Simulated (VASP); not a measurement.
Given:

```xyz
3
Lattice="3.3218 0.0000 0.0000 -1.6609 2.8767 0.0000 0.0000 0.0000 21.5564" Properties=species:S:1:pos:R:3 pbc="T T T"
W      1.6609     0.9589    10.7782
Se     0.0000     1.9178    12.6413
Se     0.0000     1.9178     8.9151
```

All values below come from PBE GGA, VASP's PBE PAW potentials (set 64) (plane waves; VASP). Numerical set-up: PREC = Normal, EDIFF = 1E-5, 400 eV cut-off, 12×12×1 Γ-centred mesh, Gaussian smearing of 0.050 eV, potentials W_sv Se.

Task: The ions and cell shape at fixed volume are relaxed. What does this cell relax into?

Result: 
```xyz
3
Lattice="3.3212 0.0000 0.0000 -1.6606 2.8763 0.0000 0.0000 0.0000 21.5632" Properties=species:S:1:pos:R:3 pbc="T T T"
W      1.6606     0.9588    10.7816
Se     0.0000     1.9175    12.4616
Se     0.0000     1.9175     9.1017
```

Task: How much energy does the relaxation gain?

Result: The energy (σ→0) changes by -160.7 meV/atom, in 9 ionic steps.

The cell is a sheet with vacuum, built from WSe2 (2H layered).
